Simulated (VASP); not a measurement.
```
WTe
1.0
    0.00000     3.01442     3.01442
    3.01442     0.00000     3.01442
    3.01442     3.01442     0.00000
Te W
1 1
Direct
  0.00000   0.00000   0.00000
  0.50000   0.50000   0.50000
```

The base run (VASP): PBE GGA, plane waves, VASP's PBE PAW potentials (set 64). Settings: 400 eV cut-off, 7×7×7 Γ-centred mesh, Gaussian smearing of 0.050 eV, LMAXMIX = 6, potentials Te W_sv. All runs are without spin polarisation, so magnetic states, which a large U on W d can favour, were not tried.

The base run took about 6 core-seconds. Costs are core time on shared hosts, one run each; read them as rough ratios.

Pressures at a finite cut-off, here 400 eV, hold a Pulay part, which this task's highest cut-off puts under 0.2 GPa.

| setting | cost over the base run | electronic steps | pressure (GPa) |
|---|---|---|---|
| LDAU = .TRUE., LDAUJ = 0 0, LDAUL = -1 2, LDAUTYPE = 2, LDAUU = 0 1.0 | within a factor of 2 | 13 | -15.25 |
| LDAU = .TRUE., LDAUJ = 0 0, LDAUL = -1 2, LDAUTYPE = 2, LDAUU = 0 2.0 | within a factor of 2 | 13 | -14.81 |
| base run | reference | 13 | -15.63 |
| LDAU = .TRUE., LDAUJ = 0 0, LDAUL = -1 2, LDAUTYPE = 2, LDAUU = 0 3.0 | within a factor of 2 | 16 | -14.36 |
| LDAU = .TRUE., LDAUJ = 0 0, LDAUL = -1 2, LDAUTYPE = 2, LDAUU = 0 8.0 | within a factor of 2 | 20 | -12.03 |
| LDAU = .TRUE., LDAUJ = 0 0, LDAUL = -1 2, LDAUTYPE = 2, LDAUU = 0 4.0 | about 2 times | 28 | -13.62 |
| LDAU = .TRUE., LDAUJ = 0 0, LDAUL = -1 2, LDAUTYPE = 2, LDAUU = 0 5.0, LMAXMIX = 2 | about 2 times | 27 | -12.33 |
| LDAU = .TRUE., LDAUJ = 0 0, LDAUL = -1 2, LDAUTYPE = 2, LDAUU = 0 5.0 | ___ | ___ | ___ |

**Question.** Complete the blanks.

**Answer.** 
- LDAU = .TRUE., LDAUJ = 0 0, LDAUL = -1 2, LDAUTYPE = 2, LDAUU = 0 5.0, cost over the base run: about 3 times
- LDAU = .TRUE., LDAUJ = 0 0, LDAUL = -1 2, LDAUTYPE = 2, LDAUU = 0 5.0, electronic steps: 34
- LDAU = .TRUE., LDAUJ = 0 0, LDAUL = -1 2, LDAUTYPE = 2, LDAUU = 0 5.0, pressure (GPa): -12.35

Left out are runs that failed, have no time on record or changed the cell.

The structure was generated: TeW was put into the rocksalt type (Fm-3m), which need not be its known phase. The cell was not relaxed at this level.
